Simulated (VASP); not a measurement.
# AlAs: band edges against strain on one scale

AlAs, interface, 32 atoms in the cell. PBE, strained superlattice; PAW potentials As, Al (PBE set).

Units of each material: 4; Strain of each half: 0.01.

## Input

INCAR.step1:
```
ALGO     = Normal         # electronic algorithm
EDIFF    = 1E-7           # SCF threshold, eV
EDIFFG   = -0.005         # ionic threshold
ENCUT    = 360            # plane-wave cutoff, eV
IBRION   = 2              # ionic algorithm
ISIF     = 3              # what is computed and relaxed
ISMEAR   = 0              # smearing method
KPAR     = 4            
LASPH    = T              # aspherical terms in the spheres
LCHARG   = F              # write CHGCAR
LREAL    = F              # projectors in reciprocal space
LWAVE    = F              # write WAVECAR
NELM     = 100            # most SCF steps
NSW      = 30             # ionic steps
PREC     = Accurate       # precision mode
SIGMA    = 0.05           # smearing width, eV
```

INCAR.step2, as INCAR.step1 but for:
```
- EDIFF = 1E-7
- EDIFFG = -0.005
- ENCUT = 360
- IBRION = 2
- ISIF = 3
- NSW = 30
+ EDIFF = 1E-6
+ ENCUT = 300
+ LVHAR = T
```

INCAR.step4, as INCAR.step2 but for:
```
+ NCORE = 1
```

KPOINTS.step1:
```
k-points
0
Gamma
  7 7 7
```

KPOINTS.step2:
```
k-points
0
Gamma
  4 6 6
```

KPOINTS.step4:
```
k-points
0
Gamma
  4 6 1
```

POSCAR.step1:
```
AlAs
1.0
    0.0000000000      2.8304000000      2.8304000000
    2.8304000000      0.0000000000      2.8304000000
    2.8304000000      2.8304000000      0.0000000000
As Al
1 1
Direct
    0.2500000000      0.2500000000      0.2500000000
    0.0000000000      0.0000000000      0.0000000000
```

POSCAR.step2:
```
AlAs
1.0
    5.7320601043      0.0000000000      0.0000000000
    0.0000000000      4.0531785699      0.0000000000
    0.0000000000      0.0000000000      4.0126467842
As Al
2 2
Direct
    0.7500000000      0.5000000000      0.0000000000
    0.2500000000      0.0000000000      0.5000000000
    0.0000000000      0.0000000000      0.0000000000
    0.5000000000      0.5000000000      0.5000000000
```

POSCAR.step3:
```
AlAs
1.0
    5.7320601043      0.0000000000      0.0000000000
    0.0000000000      4.0531785699      0.0000000000
    0.0000000000      0.0000000000      4.0937103556
As Al
2 2
Direct
    0.7500000000      0.5000000000      0.0000000000
    0.2500000000      0.0000000000      0.5000000000
    0.0000000000      0.0000000000      0.0000000000
    0.5000000000      0.5000000000      0.5000000000
```

POSCAR.step4:
```
AlAs
1.0
    5.7320601043      0.0000000000      0.0000000000
    0.0000000000      4.0531785699      0.0000000000
    0.0000000000      0.0000000000     32.4254285592
As Al
16 16
Direct
    0.7500000000      0.5000000000      0.0000000000
    0.2500000000      0.0000000000      0.0618750000
    0.7500000000      0.5000000000      0.1237500000
    0.2500000000      0.0000000000      0.1856250000
    0.7500000000      0.5000000000      0.2475000000
    0.2500000000      0.0000000000      0.3093750000
    0.7500000000      0.5000000000      0.3712500000
    0.2500000000      0.0000000000      0.4331250000
    0.7500000000      0.5000000000      0.4950000000
    0.2500000000      0.0000000000      0.5581250000
    0.7500000000      0.5000000000      0.6212500000
    0.2500000000      0.0000000000      0.6843750000
    0.7500000000      0.5000000000      0.7475000000
    0.2500000000      0.0000000000      0.8106250000
    0.7500000000      0.5000000000      0.8737500000
    0.2500000000      0.0000000000      0.9368750000
    0.0000000000      0.0000000000      0.0000000000
    0.5000000000      0.5000000000      0.0618750000
    0.0000000000      0.0000000000      0.1237500000
    0.5000000000      0.5000000000      0.1856250000
    0.0000000000      0.0000000000      0.2475000000
    0.5000000000      0.5000000000      0.3093750000
    0.0000000000      0.0000000000      0.3712500000
    0.5000000000      0.5000000000      0.4331250000
    0.0000000000      0.0000000000      0.4950000000
    0.5000000000      0.5000000000      0.5581250000
    0.0000000000      0.0000000000      0.6212500000
    0.5000000000      0.5000000000      0.6843750000
    0.0000000000      0.0000000000      0.7475000000
    0.5000000000      0.5000000000      0.8106250000
    0.0000000000      0.0000000000      0.8737500000
    0.5000000000      0.5000000000      0.9368750000
```

Commands (each step's output is kept before the next begins):
```
cat potpaw_PBE.64/As/POTCAR potpaw_PBE.64/Al/POTCAR > POTCAR
cp INCAR.step1 INCAR
cp KPOINTS.step1 KPOINTS
cp POSCAR.step1 POSCAR
mpirun -np 4 vasp_std > vasp.out
rm WAVECAR CHG
cp INCAR.step2 INCAR
cp KPOINTS.step2 KPOINTS
cp POSCAR.step2 POSCAR
mpirun -np 4 vasp_std > vasp.out
rm WAVECAR CHG
cp POSCAR.step3 POSCAR
mpirun -np 4 vasp_std > vasp.out
rm WAVECAR CHG
cp INCAR.step4 INCAR
cp KPOINTS.step4 KPOINTS
cp POSCAR.step4 POSCAR
mpirun -np 4 vasp_std > vasp.out
```

## Result

- Valence top per relative strain along the stack (eV): 1.21
- Conduction bottom per relative strain (eV): 2.88
- Valence top by core potentials (eV): 1.23

Limits: the edges are the highest filled and the lowest empty level on the mesh run, without spin-orbit coupling; the atoms keep their relative places in the strained layers; where strain splits an edge, another branch can lead in the pressed half than in the stretched one.

VASP 6.6.1 took 196 s on 4 cores (Intel Xeon 6975P-C (Granite Rapids)), a shared host.
